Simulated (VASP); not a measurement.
VASP runs on ZrO₂ (fluorite) share one base input (PBE GGA, plane waves, VASP's PBE PAW potentials (set 64)) and change the settings named in each case.

### INCAR
```
! general
SYSTEM  = ZrO2
PREC    = Accurate
ENCUT   = 520
LREAL   = .FALSE.
LASPH   = .TRUE.

! electronic loop
EDIFF   = 1E-6
NELM    = 100
ALGO    = Normal
LMAXMIX = 4

! smearing
ISMEAR  = 0
SIGMA   = 0.05

! functional
GGA     = PE

! ions
ISIF    = 2

! output
LWAVE   = .FALSE.
LCHARG  = .FALSE.
```

**KPOINTS**
```
Automatic
0
Gamma
  7 7 7
```

File POSCAR:
```
ZrO2
1
    0.0000000000     2.5959000000     2.5959000000
    2.5959000000     0.0000000000     2.5959000000
    2.5959000000     2.5959000000     0.0000000000
Zr O
1 2
Direct
  0.0000000000   0.0000000000   0.0000000000
  0.2500000000   0.2500000000   0.2500000000
  0.7500000000   0.7500000000   0.7500000000
```

POTCAR, in this order: Zr_sv O (PBE.64 set). Program: vasp_std.

```
change                                      E(σ→0) (eV/atom)  pressure (GPa)
------------------------------------------  ----------------  --------------
base run                                             -9.5089           -9.27
POTCAR Zr_sv O_s (PBE.64 set)                        -9.5104           -9.31
ENCUT = 800, POTCAR Zr_sv O_h (PBE.64 set)           -9.5126          -12.61
ENCUT = 800                                          -9.5138             ___
```

Task: Complete the blanks.

Result: 
- ENCUT = 800, pressure (GPa): -9.28

Energies of different potentials or functionals have different zeros. O_h is a hard potential that needs a much higher cutoff than O. Its pressure at 800 eV was not checked at a higher cutoff and most likely holds Pulay stress, so the gap of about 3 GPa to the O run is not a converged difference between the potentials.

Left out are runs that ran out of time, are held back, or changed the cell or the kind of run, fixed moments of cells without a moment, rows past the twelfth, gaps on odd meshes, pressures of charged cells and columns that move by less than the noise.

The compound is ZrO2 in the fluorite structure, the high-temperature cubic form, which is unstable at 0 K; the monoclinic form is the stable one. The cell was not relaxed at this level.
